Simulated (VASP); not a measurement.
An input for the unnamed code (written as the equivalent of a VASP run, and not itself run):

Unnamed-code input:
```yaml
crystal:
  lattice:
    - [4.9090000, 0.0000000, 0.0000000]
    - [-2.4545000, 4.2513190, 0.0000000]
    - [0.0000000, 0.0000000, 3.9650000]
  atoms:
    - { symbol: Ni, position: [0.3333330, 0.6666670, 0.0000000], spin: 2 }
    - { symbol: Ni, position: [0.6666670, 0.3333330, 0.0000000], spin: 2 }
    - { symbol: Ni, position: [0.5000000, 0.0000000, 0.5000000], spin: 2 }
    - { symbol: Ni, position: [0.5000000, 0.5000000, 0.5000000], spin: 2 }
    - { symbol: Ni, position: [0.0000000, 0.5000000, 0.5000000], spin: 2 }
    - { symbol: Gd, position: [0.0000000, 0.0000000, 0.0000000], spin: 7 }
kpoints:
  mp_grid: { grid: [6, 6, 7] }
hamiltonian:
  xc: pbesol
  pseudopotentials: { kind: paw }
magnetization: { spin_polarized: true }
scf:
  occupations: { method: fermi_dirac, width: 0.1 }
  max_iter: 100
output: { forces: true, stress: true, eigenvalues: true }
```

Problem. Write the VASP files for the same calculation (PBEsol).

Solution. One answer among several that fit: 
### INCAR
```
SYSTEM = GdNi5
PREC = Accurate
ENCUT = 300
EDIFF = 1E-6
NELM = 100
ALGO = Normal
LREAL = .FALSE.
LASPH = .TRUE.
ISMEAR = -1
SIGMA = 0.1
GGA = PS
LMAXMIX = 6
LWAVE = .FALSE.
LCHARG = .FALSE.
ISIF = 2
ISPIN = 2
MAGMOM = 2.0 2.0 2.0 2.0 2.0 7.0
LORBIT = 11
```

File KPOINTS:
```
Automatic mesh
0
G
  6 6 7
```

File POSCAR:
```
GdNi5
4.9090
  1.0000000000   0.0000000000   0.0000000000
 -0.5000000000   0.8660254634   0.0000000000
  0.0000000000   0.0000000000   0.8077001426
Ni Gd
5 1
Cart
 -0.0000005000   0.5773505976   0.0000000000
  0.5000005000   0.2886748658   0.0000000000
  0.5000000000   0.0000000000   0.4038500713
  0.2500000000   0.4330127317   0.4038500713
 -0.2500000000   0.4330127317   0.4038500713
  0.0000000000   0.0000000000   0.0000000000
```

POTCAR, in this order: Ni Gd (PBE.64 set). Program: vasp_std.

The two are equivalent in intent, not identical: each code has its own PAW files, so the cut-off isn't converted (ENCUT is set for VASP's; basis.ecutwfc is left out, and the unnamed code then takes the one that its files recommend); the unnamed code stops its SCF on the density residual and VASP on the energy change (EDIFF).

The structure comes from a measured GdNi5 entry of the Crystallography Open Database, whose conditions weren't checked. The cell was not relaxed at this level. The run is one of a series of settings (KPOINTS 6×6×7 Γ-centred mesh against the base run), some of them coarse on purpose.
